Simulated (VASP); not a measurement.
Method: PBE GGA, VASP's PBE PAW potentials (set 64) (plane waves; VASP).

The input files of a VASP run:

**INCAR**
```
SYSTEM = HfN
PREC = Accurate
ENCUT = 520
EDIFF = 1E-7
NELM = 100
ALGO = Normal
LREAL = .FALSE.
LASPH = .TRUE.
ISMEAR = 0
SIGMA = 0.05
GGA = PE
LMAXMIX = 6
LWAVE = .FALSE.
LCHARG = .FALSE.
LORBIT = 11
ICHARG = 11
```

POSCAR:
```
HfN
2.2671720
  0.0000000000   0.9999998598   0.9999998598
  0.9999998598   0.0000000000   0.9999998598
  0.9999998598   0.9999998598   0.0000000000
Hf N
1 1
direct
  0.0000000000   0.0000000000   0.0000000000
  0.5000000000   0.5000000000   0.5000000000
```

File KPOINTS:
```
k-points along high-symmetry lines
15
Line-mode
Reciprocal
  0.000000   0.000000   0.000000 ! GAMMA
  0.500000   0.000000   0.500000 ! X

  0.500000   0.000000   0.500000 ! X
  0.625000   0.250000   0.625000 ! U

  0.375000   0.375000   0.750000 ! K
  0.000000   0.000000   0.000000 ! GAMMA

  0.000000   0.000000   0.000000 ! GAMMA
  0.500000   0.500000   0.500000 ! L

  0.500000   0.500000   0.500000 ! L
  0.500000   0.250000   0.750000 ! W

  0.500000   0.250000   0.750000 ! W
  0.500000   0.000000   0.500000 ! X
```

POTCAR, in this order: Hf_pv N (PBE.64 set). Program: vasp_std. Read from the step before: CHGCAR.

What VASP printed:

File OSZICAR:
```
       N       E                     dE             d eps       ncg     rms          rms(c)
DAV:   1     0.376377386330E+02    0.37638E+02   -0.82142E+03  1988   0.127E+03
DAV:   2    -0.171739723056E+02   -0.54812E+02   -0.50846E+02  2595   0.249E+02
DAV:   3    -0.195662529940E+02   -0.23923E+01   -0.22905E+01  2636   0.393E+01
DAV:   4    -0.196038717772E+02   -0.37619E-01   -0.37171E-01  2463   0.421E+00
DAV:   5    -0.196048006681E+02   -0.92889E-03   -0.90703E-03  2550   0.498E-01
DAV:   6    -0.196048592395E+02   -0.58571E-04   -0.58244E-04  2634   0.696E-02
DAV:   7    -0.196048598229E+02   -0.58344E-06   -0.58302E-06  2539   0.862E-03
DAV:   8    -0.196048598473E+02   -0.24423E-07   -0.24906E-07  2022   0.131E-03
   1 F= -.19604860E+02 E0= -.19603142E+02  d E =-.343586E-02
```

OUTCAR:
```
 val. band max:        7.8775647906   @ k =   0.0357   0.0000   0.0357

 cond. band min:       7.9478068874   @ k =   0.0000   0.0000   0.0000



 k-point     1 :       0.0000    0.0000    0.0000
  band No.  band energies     occupation
      1     -22.9076      2.00000
      2     -22.9076      2.00000
      3     -22.9076      2.00000
      4      -9.1572      2.00000
      5       5.2735      2.00000
      6       5.2735      2.00000
      7       5.2735      2.00000
      8       7.9478      0.79638
      9       7.9478      0.79638
     10       7.9478      0.79638
     11       9.9821      0.00000

 k-point     2 :       0.0357    0.0000    0.0357
  band No.  band energies     occupation
      1     -22.9199      2.00000
      2     -22.9114      2.00000
      3     -22.9114      2.00000
      4      -9.1188      2.00000
      5       5.0044      2.00000
      6       5.2147      2.00000
      7       5.2147      2.00000
      8       7.8776      1.91614
      9       8.0713      0.00018
     10       8.0713      0.00018
     11      10.0588      0.00000

 k-point     3 :       0.0714    0.0000    0.0714
  band No.  band energies     occupation
      1     -22.9556      2.00000
      2     -22.9225      2.00000
      3     -22.9225      2.00000
      4      -9.0073      2.00000
      5       4.3680      2.00000
      6       5.0693      2.00000
      7       5.0693      2.00000
      8       7.6791      2.00000
      9       8.4089      0.00000
     10       8.4089      0.00000
     11      10.1630      0.00000

 k-point     4 :       0.1071    0.0000    0.1071
  band No.  band energies     occupation
      1     -23.0114      2.00000
      2     -22.9403      2.00000
      3     -22.9403      2.00000
      4      -8.8351      2.00000
      5       3.6152      2.00000
      6       4.8934      2.00000
      7       4.8934      2.00000
      8       7.3830      2.00000
      9       8.8974      0.00000
     10       8.8974      0.00000
...
```

The density is held fixed in this step, so its total energy and stress have no physical meaning. Unless said otherwise, spin-orbit coupling is left out, though it shifts the bands of the heavy elements here.

The structure was generated: HfN was put into the rock salt type (Fm-3m), which need not be its known phase. It was relaxed first, which changed the volume by -38 %. The electron count is odd and the run is not spin-polarised, which forces a metal.
